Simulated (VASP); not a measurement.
**Ge2Sb2Te5: what each functional gives, and what it costs**

How does the gap of Ge2Sb2Te5 depend on the functional? The levels: LDA, PBEsol, PBE, r2SCAN, TB-mBJ, BLYP, SCAN, HSE06, PBE + SOC and TB-mBJ + SOC. LASPH is on for some levels and off for others; the table marks which. The start is a computed cell from the Materials Project.

Program: VASP 6.6.1. Level of theory: LDA; plane waves and PAW (Ge_d, Sb, Te), in the first sound run; inputs show where later runs differ. Results are calculated unless marked as measured.

Most raw output is cut from this account.

**1. Starting point**

The structure is trigonal, space group P-3m1 (No. 164). The conventional cell has a = 4.294 Å, b = 4.294 Å, c = 17.101 Å, α = 90.00°, β = 90.00°, γ = 120.00°. Nearest to Ge lie 6 Te at 3.00 to 3.04 Å. Nearest to Sb lie 6 Te at 3.01 to 3.20 Å. Te has 6 Ge at 3.04 Å nearest. Te has 3 Ge at 3.00 Å and 3 Sb at 3.20 Å nearest. Nearest to Te lie 3 Sb at 3.01 Å. Farther neighbours and most contacts between anions are not listed.

As a file:

```cif
data_structure
_symmetry_space_group_name_H-M 'P 1'
_symmetry_Int_Tables_number 1
_cell_length_a 4.2941
_cell_length_b 4.2941
_cell_length_c 17.1013
_cell_angle_alpha 90.000
_cell_angle_beta 90.000
_cell_angle_gamma 120.000
_cell_volume 273.09
loop_
_atom_site_label
_atom_site_type_symbol
_atom_site_fract_x
_atom_site_fract_y
_atom_site_fract_z
_atom_site_occupancy
Ge1 Ge 0.33333 0.66667 0.89711 1
Ge2 Ge 0.66667 0.33333 0.10290 1
Sb3 Sb 0.00000 0.00000 0.67993 1
Sb4 Sb 0.00000 0.00000 0.32007 1
Te5 Te 0.00000 0.00000 0.00000 1
Te6 Te 0.66667 0.33333 0.79846 1
Te7 Te 0.33333 0.66667 0.20154 1
Te8 Te 0.33333 0.66667 0.58011 1
Te9 Te 0.66667 0.33333 0.41989 1
```

**2. Bands with LDA, k 4×4×1**

The mesh alone shows little of the dispersion and can miss band extrema, so KPOINTS_OPT adds a path through the symmetry points after the self-consistent cycle. LDA, the lowest rung, knows the local density alone.

The input, INCAR:

```
SYSTEM = Ge2Sb2Te5
PREC = Accurate
ENCUT = 410
EDIFF = 1E-06
NELM = 100
ISMEAR = 0
SIGMA = 0.02
LREAL = .FALSE.
ALGO = Normal
GGA = CA
NBANDS = 56
LORBIT = 11
LWAVE = .FALSE.
LCHARG = .FALSE.
KPAR = 2
NCORE = 4
```

The input, POSCAR:

```
Ge2Sb2Te5
1.0
    4.2940644248      0.0000000000      0.0000000000
   -2.1470322124      3.7187688774      0.0000000000
    0.0000000000      0.0000000000     17.1013460000
Ge Sb Te
2 2 5
Direct
    0.3333333300      0.6666666700      0.8971050000
    0.6666666700      0.3333333300      0.1028950000
    0.0000000000      0.0000000000      0.6799320000
    0.0000000000      0.0000000000      0.3200680000
    0.0000000000      0.0000000000      0.0000000000
    0.6666666700      0.3333333300      0.7984580000
    0.3333333300      0.6666666700      0.2015420000
    0.3333333300      0.6666666700      0.5801080000
    0.6666666700      0.3333333300      0.4198920000
```

The input, KPOINTS:

```
Automatic mesh
0
Gamma
4 4 1
0 0 0
```

The input, KPOINTS_OPT:

```
Line mode
12
Line-mode
Reciprocal
  0.00000000   0.00000000   0.00000000 GAMMA
  0.50000000   0.00000000   0.00000000 M

  0.50000000   0.00000000   0.00000000 M
  0.33333333   0.33333333   0.00000000 K

  0.33333333   0.33333333   0.00000000 K
  0.00000000   0.00000000   0.00000000 GAMMA

  0.00000000   0.00000000   0.00000000 GAMMA
  0.00000000   0.00000000   0.50000000 A

  0.00000000   0.00000000   0.50000000 A
  0.50000000   0.00000000   0.50000000 L

  0.50000000   0.00000000   0.50000000 L
  0.33333333   0.33333333   0.50000000 H

  0.33333333   0.33333333   0.50000000 H
  0.00000000   0.00000000   0.50000000 A

  0.50000000   0.00000000   0.50000000 L
  0.50000000   0.00000000   0.00000000 M

  0.33333333   0.33333333   0.00000000 K
  0.33333333   0.33333333   0.50000000 H
```

The projector-augmented-wave data sets are Ge_d, Sb and Te (PBE family, release 64).

On the command line:

```sh
> mpirun -np 8 vasp_std
```

Run time: 74 s. Hardware: 8 MPI ranks of Intel Xeon Platinum 8488C (Sapphire Rapids), shared host; peak memory 1.6 GiB; 9.6 min of CPU time.

Spin-orbit coupling is off here; with elements this heavy it splits and shifts levels by tenths of an eV or more. The PAW data sets were made with PBE, though LDA sets exist; this is a small mismatch. At this level the cell is under a tension of 3.4 GPa, so at these settings it is away from equilibrium.

Numbers from this step:

| Quantity | Value |
| --- | --- |
| SCF cycles | 19 |
| electrons | 68 |
| bands | 56 |
| irreducible k-points | 4 |
| symmetry operations | 12 |
| free energy (TOTEN) | -40.01 eV |
| Fermi energy | 6.102 eV |
| pressure | -3.394 GPa |
| metallic | no |
| least gap on mesh and path | 0.2071 eV |
| least direct gap on mesh and path | 0.2657 eV |
| valence top at k | 0, 0, 0 |
| conduction bottom at k | 0.06061, 0.06061, 0 |
| least direct gap at k | 0, 0, 0 |

Electronic bands along the path, in eV, zero at the valence-band top; v1 is the highest filled band, c1 the lowest empty one:

| point | v4 | v3 | v2 | v1 | c1 | c2 | c3 | c4 |
| --- | --- | --- | --- | --- | --- | --- | --- | --- |
| Γ | -1.24 | -1.18 | -0.86 | 0.00 | 0.27 | 0.27 | 0.27 | 0.92 |
| 0.55 of the way | -1.59 | -1.20 | -0.85 | -0.60 | 0.74 | 0.81 | 1.06 | 1.54 |
| M | -1.61 | -1.51 | -1.30 | -0.84 | 0.43 | 0.93 | 1.02 | 1.23 |
| 0.55 of the way | -1.72 | -1.36 | -1.15 | -0.83 | 0.55 | 1.15 | 1.28 | 1.62 |
| K | -2.34 | -0.76 | -0.76 | -0.65 | 0.67 | 0.67 | 0.92 | 2.66 |
| 0.45 of the way | -1.62 | -1.10 | -0.64 | -0.58 | 0.62 | 0.89 | 0.93 | 1.65 |
| Γ | -1.24 | -1.18 | -0.86 | 0.00 | 0.27 | 0.27 | 0.27 | 0.92 |
| 0.45 of the way | -1.27 | -1.27 | -0.80 | -0.07 | 0.32 | 0.32 | 0.38 | 0.79 |
| A | -1.32 | -1.32 | -0.74 | -0.14 | 0.49 | 0.49 | 0.54 | 0.57 |
| 0.55 of the way | -1.45 | -1.15 | -1.08 | -0.39 | 0.64 | 0.81 | 1.11 | 1.36 |
| L | -2.10 | -1.80 | -1.26 | -0.57 | 0.31 | 0.55 | 1.54 | 1.57 |
| 0.55 of the way | -2.26 | -1.58 | -0.70 | -0.70 | 0.59 | 0.83 | 1.60 | 1.64 |
| H | -1.72 | -1.36 | -1.36 | -1.27 | 1.53 | 1.53 | 1.68 | 1.68 |
| 0.45 of the way | -1.37 | -1.13 | -0.94 | -0.74 | 0.96 | 1.07 | 1.24 | 1.25 |
| A | -1.32 | -1.32 | -0.74 | -0.14 | 0.49 | 0.49 | 0.54 | 0.57 |
| jump to L | -2.10 | -1.80 | -1.26 | -0.57 | 0.31 | 0.55 | 1.54 | 1.57 |
| 0.45 of the way | -1.96 | -1.44 | -1.36 | -0.76 | 0.53 | 0.69 | 0.91 | 1.51 |
| M | -1.61 | -1.51 | -1.30 | -0.84 | 0.43 | 0.93 | 1.02 | 1.23 |
| jump to K | -2.34 | -0.76 | -0.76 | -0.65 | 0.67 | 0.67 | 0.92 | 2.66 |
| 0.55 of the way | -2.03 | -1.08 | -1.08 | -0.95 | 1.04 | 1.04 | 1.25 | 2.20 |
| H | -1.72 | -1.36 | -1.36 | -1.27 | 1.53 | 1.53 | 1.68 | 1.68 |

Of the projections kept (Ge, Sb, Te), the largest for each band there; the rest of the weight can lie on other orbitals:

| point | v4 | v3 | v2 | v1 | c1 | c2 | c3 | c4 |
| --- | --- | --- | --- | --- | --- | --- | --- | --- |
| Γ | Te 0.95 | Te 0.58 | Te 0.55 | Te 0.69 | Ge 0.37 | Ge 0.37 | Te 0.40 | Te 0.46 |
| M | Te 0.86 | Te 0.94 | Te 0.62 | Te 0.65 | Sb 0.36 | Te 0.53 | Ge 0.43 | Te 0.48 |
| K | Te 0.63 | Te 0.83 | Te 0.83 | Te 0.81 | Ge 0.35 | Ge 0.35 | Sb 0.40 | Te 0.55 |
| Γ | Te 0.95 | Te 0.58 | Te 0.55 | Te 0.69 | Ge 0.37 | Ge 0.37 | Te 0.40 | Te 0.46 |
| A | Te 0.93 | Te 0.93 | Te 0.53 | Te 0.63 | Ge 0.46 | Ge 0.46 | Te 0.57 | Sb 0.51 |
| L | Te 0.55 | Te 0.77 | Te 0.95 | Te 0.69 | Te 0.34 | Ge 0.37 | Te 0.50 | Te 0.65 |

Force by atom:

| atom | x (eV/Å) | y (eV/Å) | z (eV/Å) | size |
| --- | --- | --- | --- | --- |
| Ge1 | 0.000 | 0.000 | 0.022 | 0.022 |
| Ge2 | 0.000 | 0.000 | -0.022 | 0.022 |
| Sb3 | 0.000 | 0.000 | -0.057 | 0.057 |
| Sb4 | 0.000 | 0.000 | 0.057 | 0.057 |
| Te5 | 0.000 | 0.000 | 0.000 | 0.000 |
| Te6 | 0.000 | 0.000 | 0.123 | 0.123 |
| Te7 | 0.000 | 0.000 | -0.123 | 0.123 |
| Te8 | 0.000 | 0.000 | 0.258 | 0.258 |
| Te9 | 0.000 | 0.000 | -0.258 | 0.258 |

The gap is 0.21 eV, indirect, from Γ to a point between the labelled ones.

**3. Bands with PBEsol, k 4×4×1**

This step: PBEsol; plane waves and PAW (Ge_d, Sb, Te) (VASP 6.6.1).

PBEsol restores the gradient expansion of exchange and is tuned for the cells of solids.

Edit INCAR of step 2 so:

```diff
@@ -9,3 +9,3 @@
 ALGO = Normal
-GGA = CA
+GGA = PS
 NBANDS = 56
```

POSCAR is that of step 2.

KPOINTS is that of step 2.

KPOINTS_OPT is that of step 2.

On the command line:

```sh
> mpirun -np 8 vasp_std
```

The job ended after 75 s (8 MPI ranks; peak memory 1.6 GiB).

The PAW data sets were made with PBE, which is usual practice but a small mismatch for other functionals. At this level the cell is under a tension of 2.5 GPa, so at these settings it is away from equilibrium.

This step gave:

```
SCF cycles                        : 20
free energy (TOTEN)               : -37.62 eV
Fermi energy                      : 6.231 eV
pressure                          : -2.501 GPa
least gap on mesh and path        : 0.2133 eV
least direct gap on mesh and path : 0.2683 eV
```

Electronic bands along the path, in eV, zero at the valence-band top; v1 is the highest filled band, c1 the lowest empty one:

| point | v4 | v3 | v2 | v1 | c1 | c2 | c3 | c4 |
| --- | --- | --- | --- | --- | --- | --- | --- | --- |
| Γ | -1.26 | -1.17 | -0.85 | 0.00 | 0.27 | 0.27 | 0.27 | 0.92 |
| 0.55 of the way | -1.60 | -1.22 | -0.85 | -0.60 | 0.75 | 0.82 | 1.07 | 1.54 |
| M | -1.63 | -1.53 | -1.31 | -0.84 | 0.43 | 0.93 | 1.02 | 1.24 |
| 0.55 of the way | -1.73 | -1.37 | -1.15 | -0.83 | 0.55 | 1.16 | 1.29 | 1.63 |
| K | -2.34 | -0.77 | -0.77 | -0.66 | 0.68 | 0.68 | 0.92 | 2.67 |
| 0.45 of the way | -1.62 | -1.12 | -0.65 | -0.58 | 0.63 | 0.90 | 0.94 | 1.65 |
| Γ | -1.26 | -1.17 | -0.85 | 0.00 | 0.27 | 0.27 | 0.27 | 0.92 |
| 0.45 of the way | -1.29 | -1.27 | -0.79 | -0.07 | 0.33 | 0.33 | 0.38 | 0.80 |
| A | -1.35 | -1.35 | -0.73 | -0.15 | 0.49 | 0.49 | 0.54 | 0.57 |
| 0.55 of the way | -1.45 | -1.17 | -1.09 | -0.39 | 0.65 | 0.82 | 1.11 | 1.37 |
| L | -2.10 | -1.82 | -1.29 | -0.57 | 0.31 | 0.55 | 1.54 | 1.56 |
| 0.55 of the way | -2.28 | -1.59 | -0.70 | -0.70 | 0.60 | 0.84 | 1.60 | 1.64 |
| H | -1.73 | -1.36 | -1.36 | -1.28 | 1.54 | 1.54 | 1.70 | 1.70 |
| 0.45 of the way | -1.39 | -1.13 | -0.94 | -0.74 | 0.96 | 1.08 | 1.25 | 1.25 |
| A | -1.35 | -1.35 | -0.73 | -0.15 | 0.49 | 0.49 | 0.54 | 0.57 |
| jump to L | -2.10 | -1.82 | -1.29 | -0.57 | 0.31 | 0.55 | 1.54 | 1.56 |
| 0.45 of the way | -1.98 | -1.45 | -1.38 | -0.76 | 0.53 | 0.69 | 0.91 | 1.51 |
| M | -1.63 | -1.53 | -1.31 | -0.84 | 0.43 | 0.93 | 1.02 | 1.24 |
| jump to K | -2.34 | -0.77 | -0.77 | -0.66 | 0.68 | 0.68 | 0.92 | 2.67 |
| 0.55 of the way | -2.04 | -1.08 | -1.08 | -0.96 | 1.04 | 1.04 | 1.26 | 2.21 |
| H | -1.73 | -1.36 | -1.36 | -1.28 | 1.54 | 1.54 | 1.70 | 1.70 |

Of the projections kept (Ge, Sb, Te), the largest for each band there; the rest of the weight can lie on other orbitals:

| point | v4 | v3 | v2 | v1 | c1 | c2 | c3 | c4 |
| --- | --- | --- | --- | --- | --- | --- | --- | --- |
| Γ | Te 0.95 | Te 0.58 | Te 0.55 | Te 0.69 | Ge 0.37 | Ge 0.37 | Te 0.40 | Te 0.46 |
| M | Te 0.86 | Te 0.94 | Te 0.62 | Te 0.64 | Sb 0.36 | Te 0.53 | Ge 0.43 | Te 0.48 |
| K | Te 0.63 | Te 0.82 | Te 0.82 | Te 0.80 | Ge 0.34 | Ge 0.34 | Sb 0.40 | Te 0.55 |
| Γ | Te 0.95 | Te 0.58 | Te 0.55 | Te 0.69 | Ge 0.37 | Ge 0.37 | Te 0.40 | Te 0.46 |
| A | Te 0.93 | Te 0.93 | Te 0.52 | Te 0.63 | Ge 0.47 | Ge 0.47 | Te 0.57 | Sb 0.51 |
| L | Te 0.55 | Te 0.76 | Te 0.95 | Te 0.69 | Te 0.35 | Ge 0.37 | Te 0.50 | Te 0.65 |

Force by atom:

| atom | x (eV/Å) | y (eV/Å) | z (eV/Å) | size |
| --- | --- | --- | --- | --- |
| Ge1 | 0.000 | 0.000 | 0.024 | 0.024 |
| Ge2 | 0.000 | 0.000 | -0.024 | 0.024 |
| Sb3 | 0.000 | 0.000 | -0.036 | 0.036 |
| Sb4 | 0.000 | 0.000 | 0.036 | 0.036 |
| Te5 | 0.000 | 0.000 | 0.000 | 0.000 |
| Te6 | 0.000 | 0.000 | 0.108 | 0.108 |
| Te7 | 0.000 | 0.000 | -0.108 | 0.108 |
| Te8 | 0.000 | 0.000 | 0.226 | 0.226 |
| Te9 | 0.000 | 0.000 | -0.226 | 0.226 |

The gap is 0.21 eV, indirect, from Γ to a point between the labelled ones. Against LDA that is +0.01 eV; the cost is about the same.

**4. Bands with PBE, k 4×4×1**

This step: PBE; plane waves and PAW (Ge_d, Sb, Te) (VASP 6.6.1).

PBE, the usual starting point, adds the gradient of the density.

Edit INCAR of step 3 so:

```diff
@@ -9,3 +9,3 @@
 ALGO = Normal
-GGA = PS
+GGA = PE
 NBANDS = 56
```

POSCAR is that of step 3.

KPOINTS is that of step 3.

KPOINTS_OPT is that of step 3.

On the command line:

```sh
> mpirun -np 8 vasp_std
```

Wall time 71 s (8 MPI ranks); peak memory 1.6 GiB; 9 min of CPU time.

The electronic bands at the labelled points (eV, zero at the valence-band top; v1 is the highest filled band, c1 the lowest empty one):

| point | v4 | v3 | v2 | v1 | c1 | c2 | c3 | c4 |
| --- | --- | --- | --- | --- | --- | --- | --- | --- |
| Γ | -1.28 | -1.16 | -0.84 | 0.00 | 0.27 | 0.27 | 0.31 | 0.91 |
| 0.55 of the way | -1.60 | -1.23 | -0.85 | -0.59 | 0.74 | 0.84 | 1.08 | 1.55 |
| M | -1.64 | -1.54 | -1.31 | -0.83 | 0.45 | 0.95 | 1.02 | 1.26 |
| 0.55 of the way | -1.74 | -1.38 | -1.15 | -0.83 | 0.57 | 1.17 | 1.29 | 1.63 |
| K | -2.33 | -0.78 | -0.78 | -0.67 | 0.69 | 0.69 | 0.94 | 2.66 |
| 0.45 of the way | -1.63 | -1.13 | -0.64 | -0.60 | 0.64 | 0.90 | 0.95 | 1.65 |
| Γ | -1.28 | -1.16 | -0.84 | 0.00 | 0.27 | 0.27 | 0.31 | 0.91 |
| 0.45 of the way | -1.30 | -1.26 | -0.78 | -0.07 | 0.33 | 0.33 | 0.41 | 0.79 |
| A | -1.36 | -1.36 | -0.71 | -0.14 | 0.49 | 0.49 | 0.57 | 0.57 |
| 0.55 of the way | -1.44 | -1.18 | -1.09 | -0.39 | 0.68 | 0.82 | 1.12 | 1.36 |
| L | -2.09 | -1.82 | -1.30 | -0.56 | 0.34 | 0.55 | 1.55 | 1.59 |
| 0.55 of the way | -2.28 | -1.58 | -0.71 | -0.71 | 0.61 | 0.85 | 1.61 | 1.65 |
| H | -1.72 | -1.36 | -1.36 | -1.28 | 1.53 | 1.53 | 1.70 | 1.70 |
| 0.45 of the way | -1.40 | -1.14 | -0.95 | -0.74 | 0.97 | 1.08 | 1.26 | 1.26 |
| A | -1.36 | -1.36 | -0.71 | -0.14 | 0.49 | 0.49 | 0.57 | 0.57 |
| jump to L | -2.09 | -1.82 | -1.30 | -0.56 | 0.34 | 0.55 | 1.55 | 1.59 |
| 0.45 of the way | -1.97 | -1.46 | -1.39 | -0.74 | 0.55 | 0.69 | 0.93 | 1.53 |
| M | -1.64 | -1.54 | -1.31 | -0.83 | 0.45 | 0.95 | 1.02 | 1.26 |
| jump to K | -2.33 | -0.78 | -0.78 | -0.67 | 0.69 | 0.69 | 0.94 | 2.66 |
| 0.55 of the way | -2.03 | -1.09 | -1.09 | -0.97 | 1.05 | 1.05 | 1.26 | 2.21 |
| H | -1.72 | -1.36 | -1.36 | -1.28 | 1.53 | 1.53 | 1.70 | 1.70 |

Of the projections kept (Ge, Sb, Te), the largest for each band there; the rest of the weight can lie on other orbitals:

| point | v4 | v3 | v2 | v1 | c1 | c2 | c3 | c4 |
| --- | --- | --- | --- | --- | --- | --- | --- | --- |
| Γ | Te 0.95 | Te 0.58 | Te 0.55 | Te 0.69 | Ge 0.37 | Ge 0.37 | Te 0.40 | Te 0.45 |
| M | Te 0.86 | Te 0.94 | Te 0.62 | Te 0.64 | Sb 0.36 | Te 0.53 | Ge 0.43 | Te 0.48 |
| K | Te 0.63 | Te 0.82 | Te 0.82 | Te 0.80 | Ge 0.35 | Ge 0.35 | Sb 0.39 | Te 0.55 |
| Γ | Te 0.95 | Te 0.58 | Te 0.55 | Te 0.69 | Ge 0.37 | Ge 0.37 | Te 0.40 | Te 0.45 |
| A | Te 0.93 | Te 0.93 | Te 0.52 | Te 0.64 | Ge 0.46 | Ge 0.46 | Sb 0.52 | Sb 0.52 |
| L | Te 0.55 | Te 0.77 | Te 0.95 | Te 0.69 | Te 0.35 | Ge 0.37 | Te 0.50 | Te 0.64 |

The gap is 0.23 eV, indirect, from Γ to a point between the labelled ones. Against LDA that is +0.02 eV; the cost is about the same.

**5. Bands with r2SCAN, k 4×4×1**

This step: r2SCAN; plane waves and PAW (Ge_d, Sb, Te) (VASP 6.6.1).

r2SCAN adds the kinetic-energy density, costs more than a GGA and is run with LASPH.

Edit INCAR of step 4 so:

```diff
@@ -9,3 +9,4 @@
 ALGO = Normal
-GGA = PE
+METAGGA = R2SCAN
+LASPH = .TRUE.
 NBANDS = 56
```

POSCAR is that of step 4.

KPOINTS is that of step 4.

KPOINTS_OPT is that of step 4.

On the command line:

```sh
> mpirun -np 8 vasp_std
```

It took 3 min on 8 MPI ranks; peak memory 1.7 GiB.

Electronic bands along the path, in eV, zero at the valence-band top; v1 is the highest filled band, c1 the lowest empty one:

| point | v4 | v3 | v2 | v1 | c1 | c2 | c3 | c4 |
| --- | --- | --- | --- | --- | --- | --- | --- | --- |
| Γ | -1.47 | -1.14 | -0.85 | 0.00 | 0.21 | 0.21 | 0.47 | 0.88 |
| 0.55 of the way | -1.75 | -1.43 | -0.91 | -0.63 | 0.70 | 0.94 | 1.15 | 1.59 |
| M | -1.81 | -1.74 | -1.40 | -0.84 | 0.48 | 0.99 | 1.06 | 1.27 |
| 0.55 of the way | -1.92 | -1.51 | -1.26 | -0.92 | 0.62 | 1.23 | 1.31 | 1.70 |
| K | -2.46 | -0.90 | -0.90 | -0.78 | 0.74 | 0.74 | 0.98 | 2.75 |
| 0.45 of the way | -1.78 | -1.30 | -0.71 | -0.69 | 0.68 | 0.91 | 1.03 | 1.71 |
| Γ | -1.47 | -1.14 | -0.85 | 0.00 | 0.21 | 0.21 | 0.47 | 0.88 |
| 0.45 of the way | -1.50 | -1.28 | -0.76 | -0.06 | 0.27 | 0.27 | 0.55 | 0.76 |
| A | -1.56 | -1.51 | -0.67 | -0.12 | 0.44 | 0.44 | 0.53 | 0.53 |
| 0.55 of the way | -1.54 | -1.38 | -1.21 | -0.41 | 0.78 | 0.79 | 1.16 | 1.34 |
| L | -2.19 | -1.98 | -1.50 | -0.59 | 0.43 | 0.52 | 1.63 | 1.72 |
| 0.55 of the way | -2.49 | -1.67 | -0.83 | -0.82 | 0.64 | 0.90 | 1.67 | 1.72 |
| H | -1.85 | -1.46 | -1.46 | -1.40 | 1.56 | 1.56 | 1.79 | 1.81 |
| 0.45 of the way | -1.61 | -1.29 | -1.07 | -0.80 | 1.00 | 1.12 | 1.30 | 1.35 |
| A | -1.56 | -1.51 | -0.67 | -0.12 | 0.44 | 0.44 | 0.53 | 0.53 |
| jump to L | -2.19 | -1.98 | -1.50 | -0.59 | 0.43 | 0.52 | 1.63 | 1.72 |
| 0.45 of the way | -2.12 | -1.59 | -1.59 | -0.75 | 0.62 | 0.66 | 1.02 | 1.65 |
| M | -1.81 | -1.74 | -1.40 | -0.84 | 0.48 | 0.99 | 1.06 | 1.27 |
| jump to K | -2.46 | -0.90 | -0.90 | -0.78 | 0.74 | 0.74 | 0.98 | 2.75 |
| 0.55 of the way | -2.16 | -1.20 | -1.20 | -1.08 | 1.10 | 1.10 | 1.31 | 2.30 |
| H | -1.85 | -1.46 | -1.46 | -1.40 | 1.56 | 1.56 | 1.79 | 1.81 |

Of the projections kept (Ge, Sb, Te), the largest for each band there; the rest of the weight can lie on other orbitals:

| point | v4 | v3 | v2 | v1 | c1 | c2 | c3 | c4 |
| --- | --- | --- | --- | --- | --- | --- | --- | --- |
| Γ | Te 0.94 | Te 0.58 | Te 0.55 | Te 0.70 | Ge 0.38 | Ge 0.38 | Te 0.40 | Te 0.45 |
| M | Te 0.88 | Te 0.94 | Te 0.62 | Te 0.62 | Sb 0.36 | Ge 0.44 | Te 0.53 | Te 0.46 |
| K | Te 0.63 | Te 0.81 | Te 0.81 | Te 0.80 | Ge 0.35 | Ge 0.35 | Sb 0.40 | Te 0.54 |
| Γ | Te 0.94 | Te 0.58 | Te 0.55 | Te 0.70 | Ge 0.38 | Ge 0.38 | Te 0.40 | Te 0.45 |
| A | Te 0.93 | Te 0.65 | Te 0.53 | Te 0.66 | Ge 0.47 | Ge 0.47 | Sb 0.52 | Sb 0.52 |
| L | Te 0.55 | Te 0.78 | Te 0.95 | Te 0.68 | Sb 0.34 | Ge 0.37 | Te 0.50 | Te 0.63 |

The gap is 0.21 eV, direct at Γ. Against LDA that is +0.01 eV; this run took 2.5 times the core time.

[end of part 1 of 3]

[Lines on the potential files, build, host, timing and source positions are cut from VASP's logs without a mark.]

[Logs are printed without paths, hosts, clocks, repeated set-up lines and the standing remarks that a program may print on its own settings, such as how far it seeks lower states.]

[Hosts, paths, dates, database ids (printed as entryN), source tags and the programs' standing remarks are cut or masked in the printed files.]

[A measured line is paired with the nearest computed mode of its activity, which favours agreement.]

[In band tables of VASP the shares of atoms and orbitals are scaled to a sum of 1 inside the atoms' spheres.]
